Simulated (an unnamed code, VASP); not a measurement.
## Cross-check of GeS (honeycomb GeS, 2 layers, AA' stacking) between VASP and the unnamed code

Aim: how closely do two programs agree when they are given the same cell, functional and k mesh? Of the first pair: The structure shown is the start of the unnamed-code relaxation below; VASP solves that cell, so the two are compared at the walk's first step.

Program: the unnamed code. Level of theory: plane waves, with VASP 6.6.1 beside it; PBE with D3(BJ). Results are calculated unless marked as measured.

## 1. The structure

The cell holds 4 atoms: 2 S and 2 Ge. Cell: a = 3.490 Å, b = 3.490 Å, c = 23.020 Å, α = 90.0°, β = 90.0°, γ = 120.0°. Vacuum lies along c.

## 2. The unnamed code: relaxation, PBE with D3(BJ)

The unnamed code runs on its default PAW (the set named soft_2) files.

The two programs are compared at the cell with which this relaxation starts, whose forces are those of its first step.

The input, input.yaml:

```yaml
crystal:
  lattice:
    - [3.49, 0.0, 0.0]
    - [-1.745, 3.0224286592, 0.0]
    - [0.0, 0.0, 23.02]
  atoms:
    - { symbol: S, position: [0.6666666667, 0.3333333333, 0.3692441355] }
    - { symbol: Ge, position: [0.3333333333, 0.6666666667, 0.4283231972] }
    - { symbol: S, position: [0.3333333333, 0.6666666667, 0.5716768028] }
    - { symbol: Ge, position: [0.6666666667, 0.3333333333, 0.6307558645] }
kpoints:
  mp_grid: { grid: [12, 12, 1] }
hamiltonian:
  xc: pbe
  dispersion: d3bj
scf:
  occupations: { method: fermi_dirac, width: 0.05 }
  convergence: { dr2_threshold: 1.0e-08 }
efield:
  axis: 3
  dipole_correction: true
  ramp_position: 0.97
  ramp_width: 0.04
relax:
  f_tol: 0.01
  cell: { fix: [c, alpha, beta] }
output:
  write_potential: true
  write_density: true
  volumetric_format: npy
```

Started as:

```console
dft run input.yaml --threads 4 --pin off --max-ram 8192MiB --backend cpu --events-out ev --progress --plain --runs-dir out
```

Numbers of over 12 decimals in the logs are rounded to 6 here.

What it wrote:

```text
Warning: relax.cell: scf.convergence.dr2_threshold = 1e-8 eV is looser than the 4e-10 eV advised for a relaxation that steers and ends on the stress (1e-10 eV for each atom of the cell: 4). What an SCF threshold leaves in a stress goes as its square root, and in the free energy as the threshold itself, and one threshold admits the most on a small cell: [figures from the program's tests cut] Set scf.convergence.dr2_threshold to 4e-10 eV or tighter. The threshold is an SCF's pass mark: one that does not reach it within its budget of iterations ends unconverged, or closes short of it on a stop that the run arms, and scf.convergence.dr2_threshold's page says what that costs each kind of run
Engine: dft, aarch64-unknown-linux-gnu
Pseudopotentials: kind: paw
Pseudopotential: S, paw, valence charge 6, recommended cutoff 420 eV (normal), S.paw
Pseudopotential: Ge, paw, valence charge 14, recommended cutoff 420 eV (normal), Ge.paw
Functional definition: PBE
  parameter kappa = 0.804
  parameter beta = 0.066725
  exchange = pbe_x(kappa = kappa, mu = beta*pi^2/3)
  correlation = pbe_c(beta = beta)
Crystal: 4 atoms, lattice volume = 242.821 Å³
Basis set: ecut = 420 eV, 4715 PW (Γ), exchange–correlation on 48×48×320 points (8 copies of the dense FFT grid, shifted against one another)
Bands: 24, of which v1, the nominal top of the filled ones, is band 20 counted from 1 (19 counted from 0)
Symmetry: 6 space group operations
Space group: P3m1 (ITA 156), of the structure as read, at distance tolerance 6.2e-5 Å
k-points: 19 of 144 (time reversal used)
Non-local potential: S, projectors of the file, l = 0: 2, l = 1: 2, l = 2: 2
Non-local potential: Ge, projectors of the file, l = 0: 2, l = 1: 2, l = 2: 3, l = 3: 1
PAW form: soft (Blöchl's): semilocal exchange-correlation on the pseudo side does not see the compensation charge
PAW one-centre angular grid: S, 110 points (default); XC on 64 Gauss nodes
PAW one-centre angular grid: Ge, 590 points (default); XC on 64 Gauss nodes
Initial density: superposition of atomic densities (neutral atoms: chi_scale 0, normalization atom), corrected by the library's trained network
Initial wavefunctions: pseudopotential atomic-orbital guess
Functional: x = pbe(κ = 0.804, μ = 0.219515), c = pbe(β = 0.066725)
SCF iter   1: F=—  HF=-10395.723132 eV  |F-HF|=—  |Δ(HF+E_count)|=         —  Δρ=1.82e-3  dr2=2.93e-2  ethr=1.77e-3  p=0.126 e·Å  D=9.40e-2 V/Å  ΔV_dip=-2.16 eV  dr2_dipole=1.04e-2  V_vac-E_F(+/−)=3.69/5.85 eV  ⟨swp⟩=7.6  Hψ=2314  notcnv=0
efield: sawtooth ramp at fractional position 0.9700 (set: `efield.ramp_position`, or a place that a band, a saddle search or an elastic batch's reference lends), width 0.0400; the density the first Hamiltonian is built on has a dipole p = 0.126 e·Å; the dipole correction subtracts the counter field D = 9.40e-2 V/Å, which shifts the + side's vacuum level by -2.16 eV against the − side's; the planar-averaged density in the ramp window peaks in size at 4.1e-5 e/Å³
preconditioner: auto → none  [insulator: Δε(μ)=1.285 eV  Ē_g=8.614 eV  σ=0.050 eV  W_gap=1.00  n_scr=14 (ndim 8)  ℏωp=10.7 eV  f_vac=0.582  D(μ)=0.00/eV (n_scr^D=0)  ε∞_Penn≈2.5]
SCF iter   2: F=—  HF=-10395.750732 eV  |F-HF|=—  |Δ(HF+E_count)|=   2.76e-2  Δρ=3.22e-3  dr2=1.94e-1  ethr=7.32e-5  p=0.043 e·Å  D=3.19e-2 V/Å  ΔV_dip=-0.73 eV  dr2_dipole=7.60e-2  V_vac-E_F(+/−)=4.39/5.12 eV  ⟨swp⟩=4.0  Hψ=1211  notcnv=0
SCF iter   3: F=—  HF=-10395.719994 eV  |F-HF|=—  |Δ(HF+E_count)|=   3.07e-2  Δρ=6.70e-4  dr2=6.13e-3  ethr=7.32e-5  p=0.108 e·Å  D=8.02e-2 V/Å  ΔV_dip=-1.85 eV  dr2_dipole=3.33e-3  V_vac-E_F(+/−)=3.87/5.72 eV  ⟨swp⟩=3.3  Hψ=1004  notcnv=0
SCF iter   4: F=—  HF=-10395.719337 eV  |F-HF|=—  |Δ(HF+E_count)|=   6.58e-4  Δρ=3.26e-4  dr2=5.56e-4  ethr=1.53e-5  p=0.093 e·Å  D=6.96e-2 V/Å  ΔV_dip=-1.60 eV  dr2_dipole=9.53e-6  V_vac-E_F(+/−)=3.98/5.58 eV  ⟨swp⟩=1.8  Hψ=616  notcnv=0
SCF iter   5: F=—  HF=-10395.719790 eV  |F-HF|=—  |Δ(HF+E_count)|=   4.54e-4  Δρ=3.26e-4  dr2=2.01e-3  ethr=1.39e-6  p=0.091 e·Å  D=6.75e-2 V/Å  ΔV_dip=-1.55 eV  dr2_dipole=7.03e-6  V_vac-E_F(+/−)=3.96/5.52 eV  ⟨swp⟩=2.2  Hψ=648  notcnv=0
SCF iter   6: F=—  HF=-10395.719590 eV  |F-HF|=—  |Δ(HF+E_count)|=   2.00e-4  Δρ=5.47e-5  dr2=1.01e-5  ethr=1.39e-6  p=0.089 e·Å  D=6.65e-2 V/Å  ΔV_dip=-1.53 eV  dr2_dipole=1.07e-6  V_vac-E_F(+/−)=3.99/5.52 eV  ⟨swp⟩=2.0  Hψ=557  notcnv=0
SCF iter   7: F=—  HF=-10395.719510 eV  |F-HF|=—  |Δ(HF+E_count)|=   8.04e-5  Δρ=2.06e-5  dr2=7.69e-7  ethr=2.51e-8  p=0.089 e·Å  D=6.61e-2 V/Å  ΔV_dip=-1.52 eV  dr2_dipole=4.70e-9  V_vac-E_F(+/−)=4.00/5.52 eV  ⟨swp⟩=2.0  Hψ=629  notcnv=0
[...]
SCF iter   1: F=—  HF=-10395.778724 eV  |F-HF|=—  |Δ(HF+E_count)|=         —  Δρ=6.04e-4  dr2=4.84e-4  ethr=1.07e-6  p=0.083 e·Å  D=6.25e-2 V/Å  ΔV_dip=-1.44 eV  dr2_dipole=5.30e-6  V_vac-E_F(+/−)=4.14/5.58 eV  ⟨swp⟩=2.5  Hψ=2443  notcnv=0
[...]
Initial wavefunctions: pseudopotential atomic-orbital guess (no wavefunctions were taken with the density)
iter 1 solved again at ethr=1.83e-7 eV; its pass at ethr=3.10e-3 eV (dr2=7.30e-5 eV) is discarded
SCF iter   1: F=—  HF=-10395.778609 eV  |F-HF|=—  |Δ(HF+E_count)|=         —  Δρ=3.91e-6  dr2=1.42e-8  ethr=1.83e-7  p=0.083 e·Å  D=6.22e-2 V/Å  ΔV_dip=-1.43 eV  dr2_dipole=1.37e-10  V_vac-E_F(+/−)=4.15/5.58 eV  ⟨swp⟩=4.8  Hψ=3933  notcnv=0
efield: sawtooth ramp at fractional position 0.9700 (set: `efield.ramp_position`, or a place that a band, a saddle search or an elastic batch's reference lends), width 0.0400; the density the first Hamiltonian is built on has a dipole p = 0.083 e·Å; the dipole correction subtracts the counter field D = 6.22e-2 V/Å, which shifts the + side's vacuum level by -1.43 eV against the − side's; the planar-averaged density in the ramp window peaks in size at 1.7e-5 e/Å³
eigensolver tolerance schedule: the retry pair's looser diagonalisation over-reported the residual by 5125.70 of it (diagonalisation noise at 0.43 of the residual, at the tolerance the schedule requests for it); recorded, not acted on — ethr = c·dr2/N_el stays at c = 1.0e-1
preconditioner: auto → none  [insulator: Δε(μ)=1.652 eV  Ē_g=8.692 eV  σ=0.050 eV  W_gap=1.00  n_scr=14 (ndim 8)  ℏωp=10.7 eV  f_vac=0.563  D(μ)=0.00/eV (n_scr^D=0)  ε∞_Penn≈2.5]
SCF iter   2: F=—  HF=-10395.778532 eV  |F-HF|=—  |Δ(HF+E_count)|=   7.66e-5  Δρ=2.53e-6  dr2=1.23e-8  ethr=3.56e-11  p=0.083 e·Å  D=6.22e-2 V/Å  ΔV_dip=-1.43 eV  dr2_dipole=2.06e-9  V_vac-E_F(+/−)=4.15/5.58 eV  ⟨swp⟩=2.8  Hψ=894  notcnv=0
SCF iter   3: F=—  HF=-10395.778532 eV  |F-HF|=—  |Δ(HF+E_count)|=   1.78e-8  Δρ=2.36e-6  dr2=8.26e-8  ethr=3.09e-11  p=0.083 e·Å  D=6.22e-2 V/Å  ΔV_dip=-1.43 eV  dr2_dipole=2.93e-8  V_vac-E_F(+/−)=4.15/5.58 eV  ⟨swp⟩=2.0  Hψ=640  notcnv=0  recentre
SCF iter   4: F=-10395.778532 eV  HF=-10395.778532 eV  |F-HF|=6.75e-10  |Δ(HF+E_count)|=   1.34e-8  Δρ=7.48e-7  dr2=1.28e-9  ethr=2.50e-11  p=0.083 e·Å  D=6.22e-2 V/Å  ΔV_dip=-1.43 eV  dr2_dipole=3.81e-10  V_vac-E_F(+/−)=4.15/5.58 eV  ⟨swp⟩=8.3  Hψ=3132  notcnv=0
SCF 6 converged in 4 iterations: F = -10395.778532 eV  dr2 = 1.28e-9
relax step   6: F+E_penalty+E_count = -10395.77853195 eV  Δ(F+E_penalty+E_count) = +9.398e-5 eV  max|allowed force component| = 6.742e-3 eV/Å  Δτ_max = 0.0000 Å  P = +0.007 GPa  Ω = 240.260 Å³  fix = [c, alpha, beta]  reactions: c +0.011 GPa  stress off target by 4.91e-3 GPa on what of the cell is left free  SCF on the basis re-selected at this cell (its energy is not comparable with the rows above)  (4 SCF iters)
basis re-selected at this cell: Δ(F+E_penalty+E_count) = +9.398e-5 eV, ΔP = -0.000 GPa vs the last step (what re-selecting the basis moved, of the pressure what is left beyond the Pulay correction that the steps carried, after the strain that the cell walked since its last selection, with what the two solves' SCF thresholds leave and, on support functions, any second-order correction that the steps lacked; it is no m [...]
SCF converged after 4 iterations
Free energy (F): -10395.778532 eV
Harris-Foulkes:  -10395.778532 eV  (|F-HF|=6.75e-10)
Internal energy: -10395.778532 eV  (E = F + TS)
E sigma→0 (E₀):  -10395.778532 eV
Entropy (-TS):   -0.000000 eV (-0.000 meV/atom)
Fermi energy:    -0.450409 eV
Dipole field:    D = 0.062239 V/Å  (p = 0.082638 e·Å, saw-weighted, corrected)
Work function:   Φ+ = 4.1476 eV   Φ− = 5.5804 eV
Levels:          The Fermi level and band energies are counted from a zero that moves with the ramp; work functions are not
--- Per-component energies (eV) ---
  E_band       = -636.488165
  E_kinetic    = 430.909798
  E_local      = -24823.582170  (includes V_loc(G=0)·N_el)
  E_nonlocal   = 887.624505
  E_hartree    = 11895.909003
  E_xc         = -343.459211
  E_vxc        = -301.002514  (∫ρ·V_xc dr)
  E_paw        = -5232.335242  (= ΣΔE_a)
  E_vpaw       = -621.011090  (= ΣTr[D̂ρ^β])
  E_aug_tail   = 0.000591  (compensation charges beyond the density's cutoff)
  E_efield     = 0.002572  (sawtooth field / dipole correction)
  E_vefield    = -1.246738  (∫n·V_field dr)
  E_ewald      = 6790.006180
  E_disp       = -0.854558  (pairwise vdW)
  E_smearing   = -0.000000  (= −TS)
  E_closure    = 0.000000  (closes the sum)
  Σ components = -10395.778532   (vs F -10395.778532, Δ=0.00e0)
--- Forces (eV/Å), atoms counted from 1 ---
  atom   1  S     -0.00000000    -0.00000000    -0.00674534
  atom   2  Ge     0.00000000     0.00000000     0.00514916
  atom   3  S      0.00000000     0.00000000    -0.00392455
  atom   4  Ge     0.00000000    -0.00000000     0.00550599
  max |Σ_I F_I| component: 1.47e-5 eV/Å
--- Stress (GPa, compression-positive) ---
        0.004914       0.000000       0.000000
       -0.000000       0.004914      -0.000000
        0.000000      -0.000000       0.011382
  P = ⅓ Tr σ = 0.0071 GPa (0.071 kbar)
--- Band table (eV; the first three rows and the last of 19) ---
  k-point 0: bands = [... 16 lower, -2.4815, -1.7578, -1.7578, -1.5136, 1.0002, 1.8900, 3.1338, 3.1338]
  k-point 1: bands = [... 16 lower, -2.5358, -2.3664, -1.8844, -1.4203, 1.3528, 2.2033, 2.9333, 3.2549]
  k-point 2: bands = [... 16 lower, -2.9185, -2.4159, -2.1955, -1.3325, 1.3338, 2.1023, 2.9178, 3.4902]
  k-point 18: bands = [... 16 lower, -4.3902, -3.6221, -2.8448, -2.1100, 0.4639, 1.2484, 2.6844, 3.2394]
--- Relaxed structure (5 steps of the walk, 5 accepted, 1 SCFs on fresh bases) ---
  F+E_penalty+E_count = -10395.77853195 eV   max|allowed force component| = 6.742e-3 eV/Å   (the final SCF, on the basis selected at the relaxed cell)
  cell:  # Å, volume = 240.2605 Å³
    - [3.471548, -6.828514527760008e-19, 0]
    - [-1.735774, 3.006449, 0]
    - [0, 0, 23.02]
  atoms:
    - { symbol: S, position: [0.666667, 0.333333, 0.358047] }
    - { symbol: Ge, position: [0.333333, 0.666667, 0.417265] }
    - { symbol: S, position: [0.333333, 0.666667, 0.582732] }
    - { symbol: Ge, position: [0.666667, 0.333333, 0.641956] }
```

Run time: 15 s. Hardware: 4 threads of Arm Neoverse V1, shared host; peak memory 0.53 GiB.

## 3. VASP: single point, PBE with D3(BJ), start cell, pair 1

The same cell, functional, mesh and smearing now go to VASP, with its own data sets.

Lines of VASP's logs that name or quote its potential files are left out.

The input, INCAR:

```
SYSTEM = GeS
PREC = Accurate
ENCUT = 410
EDIFF = 1E-06
NELM = 120
ISMEAR = -1
SIGMA = 0.05
LREAL = .FALSE.
ALGO = Normal
GGA = PE
IVDW = 12
NBANDS = 26
LORBIT = 11
LWAVE = .FALSE.
LCHARG = .FALSE.
ISIF = 2
LDIPOL = .TRUE.
IDIPOL = 3
DIPOL = 0.5 0.5 0.5
LVHAR = .TRUE.
LASPH = .TRUE.
GGA_COMPAT = .FALSE.
EFERMI = MIDGAP
NELMDL = -8
KPAR = 2
```

The input, POSCAR:

```
GeS
1.0
    3.4900000000      0.0000000000      0.0000000000
   -1.7450000000      3.0224290000      0.0000000000
    0.0000000000      0.0000000000     23.0200000000
S Ge
2 2
Direct
    0.6666666115      0.3333332230      0.3692441355
    0.3333332782      0.6666665563      0.5716768028
    0.3333332782      0.6666665563      0.4283231972
    0.6666666115      0.3333332230      0.6307558645
```

The input, KPOINTS:

```
Automatic mesh
0
Gamma
12 12 1
0 0 0
```

The projector-augmented-wave data sets are S and Ge_d (PBE family, release 64).

Started as:

```console
mpirun -np 2 vasp_std
```

What it wrote:

```text
[banner, memory and clock lines left out]
running    2 mpi-ranks, on    1 nodes
 distrk:  each k-point on    1 cores,    2 groups
 distr:  one band on    1 cores,    1 groups

 POSCAR found type information on POSCAR S Ge
 POSCAR found :  2 types and       4 ions
 LDA part: xc-table for (Slater+PW92), standard interpolation
 POSCAR, INCAR and KPOINTS ok, starting setup
 FFT: planning ... GRIDC
 FFT: planning ... GRID_SOFT
 FFT: planning ... GRID
 WAVECAR not read
 entering main loop
       N       E                     dE             d eps       ncg     rms          rms(c)
DAV:   1     0.302930994574E+03    0.30293E+03   -0.17806E+04  1164   0.180E+03
DAV:   2     0.287680075156E+02   -0.27416E+03   -0.26821E+03  1130   0.382E+02
DAV:   3    -0.167796232661E+02   -0.45548E+02   -0.45309E+02  1454   0.150E+02
DAV:   4    -0.183890952734E+02   -0.16095E+01   -0.16058E+01  1156   0.347E+01
DAV:   5    -0.184614796127E+02   -0.72384E-01   -0.72360E-01  1572   0.692E+00
DAV:   6    -0.184624222236E+02   -0.94261E-03   -0.94256E-03  1512   0.657E-01
DAV:   7    -0.184624600013E+02   -0.37778E-04   -0.37777E-04  1596   0.114E-01
DAV:   8    -0.184624621572E+02   -0.21559E-05   -0.21559E-05  1538   0.253E-02    0.929E+00
DAV:   9    -0.180046720436E+02    0.45779E+00   -0.16389E+00  1320   0.848E+00    0.657E+00
DAV:  10    -0.179960152478E+02    0.86568E-02   -0.70508E-01  1196   0.419E+00    0.131E+00
DAV:  11    -0.179873099308E+02    0.87053E-02   -0.10606E-01  1116   0.193E+00    0.544E-01
DAV:  12    -0.179851822238E+02    0.21277E-02   -0.12178E-02  1388   0.565E-01    0.217E-01
DAV:  13    -0.179848675960E+02    0.31463E-03   -0.43286E-03  1396   0.323E-01    0.978E-02
DAV:  14    -0.179849011640E+02   -0.33568E-04   -0.56170E-04  1258   0.142E-01    0.490E-02
[...]
DAV:  19    -0.179851367654E+02   -0.44723E-04   -0.36843E-06   956   0.571E-03    0.536E-03
DAV:  20    -0.179851523242E+02   -0.15559E-04   -0.44626E-06   920   0.489E-03    0.234E-03
DAV:  21    -0.179851581198E+02   -0.57956E-05   -0.38094E-07   930   0.251E-03    0.146E-03
DAV:  22    -0.179851634092E+02   -0.52895E-05   -0.12707E-07   832   0.176E-03    0.597E-04
DAV:  23    -0.179851689719E+02   -0.55627E-05   -0.23073E-07   862   0.130E-03    0.440E-04
DAV:  24    -0.179851710274E+02   -0.20555E-05   -0.54911E-08   788   0.841E-04    0.211E-04
DAV:  25    -0.179851725561E+02   -0.15288E-05   -0.76022E-08   788   0.775E-04    0.256E-04
DAV:  26    -0.179851728134E+02   -0.25723E-06   -0.48260E-09   666   0.420E-04
   1 F= -.18884315E+02 E0= -.18884314E+02  d E =-.807550E-06
```

OUTCAR, selected parts (step 3):

```text
ion  position               nearest neighbor table
   1  0.667  0.333  0.369-   3 2.43   3 2.43   3 2.43
   2  0.333  0.667  0.572-   4 2.43   4 2.43   4 2.43
   3  0.333  0.667  0.428-   1 2.43   1 2.43   1 2.43
   4  0.667  0.333  0.631-   2 2.43   2 2.43   2 2.43

  LATTYP: Found a hexagonal cell.
 ALAT       =     3.4900000000
 C/A-ratio  =     6.5959885387

 Subroutine GETGRP returns: Found  6 space group operations
 (whereof  6 operations were pure point group operations)

The static configuration has the point symmetry C_3v.

 Found     19 irreducible k-points:

   k-points           NKPTS =     19   k-points in BZ     NKDIM =     19   number of bands    NBANDS=     26

   dimension x,y,z NGX =    24 NGY =   24 NGZ =  160
   dimension x,y,z NGXF=    48 NGYF=   48 NGZF=  320

   ENCUT  =  410.0 eV  30.13 Ry    5.49 a.u.   5.76  5.76 38.01*2*pi/ulx,y,z

   NELECT =      40.0000    total number of electrons

 k-points in reciprocal lattice and weights: Automatic mesh
   0.00000000  0.00000000  0.00000000       0.007
   0.08333333  0.00000000  0.00000000       0.042
   0.16666667 -0.00000000  0.00000000       0.042
   0.25000000 -0.00000000  0.00000000       0.042
   0.33333333 -0.00000000  0.00000000       0.042
   0.41666667  0.00000000  0.00000000       0.042
   0.50000000 -0.00000000  0.00000000       0.021
   0.08333333  0.08333333  0.00000000       0.042
   0.16666667  0.08333333  0.00000000       0.083
[...]
0.33333333  0.25000000  0.00000000       0.083
   0.33333333  0.33333333  0.00000000       0.014

 dipolmoment           0.000000      0.000000     -0.086338 electrons x Angstroem

 average (electrostatic) potential at core
       1 -92.9704       2 -93.7599       3 -80.4636       4 -81.1993

 E-fermi :  -1.2291

 k-point     1 :       0.0000    0.0000    0.0000
  band No.  band energies     occupation
    ...
     16      -3.4696      2.00000
     17      -3.4696      2.00000
     18      -2.6658      2.00000
     19      -2.6658      2.00000
     20      -2.0760      2.00000
     21      -0.0158      0.00000
     22       1.0749      0.00000
     23       2.1394      0.00000
     24       2.1394      0.00000
     25       2.4975      0.00000
    ...

 k-point     2 :       0.0833    0.0000    0.0000
  band No.  band energies     occupation
    ...
     16      -3.5932      2.00000
     17      -3.5928      2.00000
     18      -3.2621      2.00000
     19      -2.7902      2.00000
     20      -1.9787      2.00000
     21       0.3359      0.00000
     22       1.3454      0.00000
     23       1.9772      0.00000
     24       2.2572      0.00000
     25       2.6156      0.00000
    ...

 k-point     3 :       0.1667   -0.0000    0.0000
  band No.  band energies     occupation
    ...
     16      -4.3189      2.00000
     17      -3.8973      2.00000
     18      -3.4941      2.00000
     19      -3.0961      2.00000
     20      -1.9049      2.00000
     21       0.3305      0.00000
     22       1.2109      0.00000
     23       1.9563      0.00000
     24       2.4847      0.00000
     25       2.9038      0.00000
    ...

 Edisp (eV)   -0.89914

  Total      -0.32871    -0.32871     0.99600     0.00000     0.00000     0.00000
  in kB      -2.16889    -2.16889     6.57180     0.00000     0.00000     0.00000
  external pressure =        0.74 kB  Pullay stress =        0.00 kB

  energy-cutoff  :      410.00
  volume of cell :      242.82
      direct lattice vectors                 reciprocal lattice vectors
     3.490000000  0.000000000  0.000000000     0.286532951  0.165429858  0.000000000
    -1.745000000  3.022429000  0.000000000     0.000000000  0.330859716  0.000000000
     0.000000000  0.000000000 23.020000000     0.000000000  0.000000000  0.043440487

 POSITION                                       TOTAL-FORCE (eV/Angst)
 -----------------------------------------------------------------------------------
      1.74500      1.00748      8.50000        -0.000000      0.000000     -0.027518
      0.00000      2.01495     13.16000        -0.000000     -0.000000      0.225187
      0.00000      2.01495      9.86000         0.000000      0.000000     -0.269024
      1.74500      1.00748     14.52000         0.000000      0.000000      0.071355
 -----------------------------------------------------------------------------------
    total drift:                                0.000000      0.000715     -0.002151

  FREE ENERGIE OF THE ION-ELECTRON SYSTEM (eV)
  ---------------------------------------------------
  free  energy   TOTEN  =       -18.8843146175 eV

  energy  without entropy=      -18.8843138100  energy(sigma->0) =      -18.88431421

 vacuum level on the upper side and lower side of the slab         2.781         4.262

 total charge
# of ion       s       p       d       tot
------------------------------------------
    1        1.365   2.312   0.000   3.676
    2        1.370   2.310   0.000   3.680
    3        1.287   0.878  10.032  12.197
    4        1.282   0.876  10.032  12.190
--------------------------------------------------
tot          5.304   6.375  20.064  31.743

[... 3 further parts left out ...]
```

(Part 1 of 2 ends here.)

[Lines on the potential files, build, host, timing and source positions are cut from VASP's logs without a mark.]

[Logs are printed without paths, hosts, clocks, repeated set-up lines and the standing remarks that a program may print on its own settings, such as how far it seeks lower states.]

[Hosts, paths, dates, database ids (printed as entryN), source tags and the programs' standing remarks are cut or masked in the printed files.]

[VASP runs that did not converge can be left out without a line of their own.]
